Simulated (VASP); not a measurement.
# CrSi₃₁C₃₂: excited state by fixed occupations

CrSi₃₁C₃₂, defect, 64 atoms in the cell. PBE, excited states by fixed occupations; PAW potentials Si, C, Cr_pv (PBE set).

Electron moved: highest filled to lowest empty minority-spin level, shared evenly among levels of one energy; Spin moment (muB): 2.

## Input

INCAR.step1:
```
SYSTEM = CrSi31C32
PREC = Accurate
ENCUT = 450
EDIFF = 1E-6
NELM = 200
ALGO = Normal
ISMEAR = 0
SIGMA = 0.01
LREAL = Auto
LASPH = .TRUE.
LMAXMIX = 4
LORBIT = 11
LWAVE = .TRUE.
LCHARG = .FALSE.
GGA = PE
ISYM = 0
ISPIN = 2
MAGMOM = 0.0312 0.0312 0.0312 0.0312 0.0312 0.0312 0.0312 0.0312 0.0312 0.0312 0.0312 0.0312 0.0312 0.0312 0.0312 0.0312 0.0312 0.0312 0.0312 0.0312 0.0312 0.0312 0.0312 0.0312 0.0312 0.0312 0.0312 0.0312 0.0312 0.0312 0.0312 0.0312 0.0312 0.0312 0.0312 0.0312 0.0312 0.0312 0.0312 0.0312 0.0312 0.0312 0.0312 0.0312 0.0312 0.0312 0.0312 0.0312 0.0312 0.0312 0.0312 0.0312 0.0312 0.0312 0.0312 0.0312 0.0312 0.0312 0.0312 0.0312 0.0312 0.0312 0.0312 0.0312
NBANDS = 156
IBRION = 2
NSW = 80
EDIFFG = -0.01
NUPDOWN = 2
```

INCAR.step2, as INCAR.step1 but for:
```
- EDIFF = 1E-6
- ALGO = Normal
- ISMEAR = 0
- IBRION = 2
- NSW = 80
- EDIFFG = -0.01
- NUPDOWN = 2
+ EDIFF = 1E-5
+ ALGO = All
+ ISMEAR = -2
+ ISTART = 1
+ LDIAG = .FALSE.
+ FERWE = 133*1 23*0
+ FERDO = 130*1 1*0 3*0.333333 22*0
```

INCAR.step3, as INCAR.step2 but for:
```
+ IBRION = 2
+ NSW = 40
+ EDIFFG = -0.03
+ POTIM = 0.2
```

INCAR.step4, as INCAR.step3 but for:
```
- EDIFF = 1E-5
- ALGO = All
- ISMEAR = -2
- LWAVE = .TRUE.
- ISTART = 1
- LDIAG = .FALSE.
- IBRION = 2
- NSW = 40
- EDIFFG = -0.03
- POTIM = 0.2
- FERWE = 133*1 23*0
- FERDO = 130*1 1*0 3*0.333333 22*0
+ EDIFF = 1E-6
+ ALGO = Normal
+ ISMEAR = 0
+ LWAVE = .FALSE.
+ NUPDOWN = 2
```

KPOINTS:
```
k-points
0
Gamma
  1 1 1
```

POSCAR.step1:
```
CrSi31C32
1.0
    8.7600000000      0.0000000000      0.0000000000
    0.0000000000      8.7600000000      0.0000000000
    0.0000000000      0.0000000000      8.7600000000
Si C Cr
31 32 1
Direct
    0.0001913600      0.2503937700      0.2497050700
    0.2491217800      0.0006193900      0.2528330300
    0.2496547200      0.2503844100      0.0004308100
   -0.0029297500      0.0001414000      0.4991934700
    0.0015806900      0.2497100600      0.7491124000
    0.2497505700      0.0001901400      0.7493608400
    0.2499398800      0.2484541600      0.4997428600
    0.0008854700      0.5022479100      0.0008065200
    0.0003104300      0.7513513300      0.2511633700
    0.2518993600      0.5012359100      0.2498654500
    0.2502950300      0.7502045200      0.0003449100
    0.0002286800      0.4991068200      0.4975985900
   -0.0007667600      0.7476871800      0.7500775800
    0.2500051800      0.4980872400      0.7507855800
    0.2509895600      0.7501094200      0.5019037300
    0.5021366000     -0.0013767100      0.0011834500
    0.5005032500      0.2504775300      0.2510667200
    0.7491790300     -0.0006762200      0.2490563100
    0.7491382400      0.2498875400     -0.0016573300
    0.4988062500      0.0006592800      0.4999189900
    0.5004371600      0.2478433100      0.7491051900
    0.7493659600      0.0000371400      0.7493307300
    0.7510653100      0.2499334700      0.5000194200
    0.5000154500      0.5008082000     -0.0005383800
    0.5012812700      0.7505251800      0.2501758400
    0.7500476400      0.5005939500      0.2511591200
    0.7510793700      0.7504290600      0.0010008200
    0.5001351100      0.5014297800      0.4999696300
    0.4976311200      0.7515272600      0.7501231200
    0.7486631500      0.4997737200      0.7489910600
    0.7523975000      0.7505681300      0.4982092300
    0.1256234800      0.1245448200      0.1271881100
    0.1237982900      0.3724349000      0.3750751900
    0.3746027100      0.1245244500      0.3725556600
    0.3754872300      0.3769102100      0.1228207200
    0.1263370100      0.1243507800      0.6276815100
    0.1254977300      0.3747855700      0.8762618500
    0.3756004900      0.1243236800      0.8758107500
    0.3744170100      0.3729583500      0.6273191700
    0.1246009300      0.6243047800      0.1253866700
    0.1232196000      0.8734548200      0.3744296300
    0.3744067100      0.6250820700      0.3762814600
    0.3744588700      0.8755625600      0.1256867000
    0.1237624700      0.6252607900      0.6239239000
    0.1262145000      0.8755195100      0.8750188400
    0.3734706600      0.6251324100      0.8741244000
    0.3758058900      0.8748637800      0.6240726700
    0.6260565300      0.1258236700      0.1243227200
    0.6263265200      0.3746593700      0.3746470900
    0.8751413300      0.1241408300      0.3744958400
    0.8748168000      0.3767469000      0.1267119300
    0.6247044900      0.1268384000      0.6249505900
    0.6254344500      0.3760086500      0.8753333900
    0.8777570600      0.1252777900      0.8736328900
    0.8764902600      0.3745296100      0.6246526400
    0.6215848500      0.6261426800      0.1259343000
    0.6259121200      0.8761169000      0.3769303700
    0.8749474900      0.6260703400      0.3741508700
    0.8745961200      0.8762063500      0.1254464900
    0.6234778400      0.6254124800      0.6247912000
    0.6240654500      0.8754957600      0.8745382400
    0.8732072000      0.6237315600      0.8770196000
    0.8732706300      0.8752543400      0.6256964100
    0.0007296700     -0.0013989400     -0.0003670500
```

Commands (each step's output is kept before the next begins):
```
cat potpaw_PBE.64/Si/POTCAR potpaw_PBE.64/C/POTCAR potpaw_PBE.64/Cr_pv/POTCAR > POTCAR
cp INCAR.step1 INCAR
cp POSCAR.step1 POSCAR
mpirun -np 4 vasp_gam > vasp.out
cp CONTCAR POSCAR
cp INCAR.step2 INCAR
mpirun -np 4 vasp_gam > vasp.out
cp INCAR.step3 INCAR
mpirun -np 4 vasp_gam > vasp.out
cp CONTCAR POSCAR
rm WAVECAR CHG
cp INCAR.step4 INCAR
mpirun -np 4 vasp_gam > vasp.out
```

## Result

- Vertical excitation (eV): 1.44
- Zero-phonon line (eV): 1.41
- Vertical emission (eV): 1.37

Limits: The levels moved can belong to the host crystal rather than to the defect; other total spins weren't compared; the defect repeats every 8.8 Å, so neighbours still act on it; the other spin has levels only 0.8 eV apart, so lower excitations exist.

VASP 6.6.1 took 1806 s on 4 cores (Intel Xeon Platinum 8488C (Sapphire Rapids)), a shared host.
